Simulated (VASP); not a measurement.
**ZrB (relaxed from the rock salt structure, space group Fm-3m): computed properties**

Computed with PBEsol GGA, VASP's PBE PAW potentials (set 64) (plane waves; VASP).

| Property | Result |
|---|---|
| space group | Fm-3m (225) |
| cell | a = 4.866 Å, b = 4.866 Å, c = 4.866 Å, α = 90.00°, β = 90.00°, γ = 90.00° |
| volume per atom | 14.40 Å^3/atom |
| band gap (over mesh and band path) | none (metal, semimetal or under 0.01 eV) |
| density | 5.88 g/cm³ |

```
ZrB
1.0
    0.00000     2.43284     2.43284
    2.43284     0.00000     2.43284
    2.43284     2.43284     0.00000
Zr B
1 1
Direct
  0.00000   0.00000   0.00000
  0.50000   0.50000   0.50000
```

The structure was generated: ZrB was put into the rock salt type (Fm-3m), which need not be its known phase. It was relaxed first, which changed the volume by -34 %. Symmetry was kept, so distortions that lower it aren't found. The electron count is odd and the run is not spin-polarised, which forces a metal.
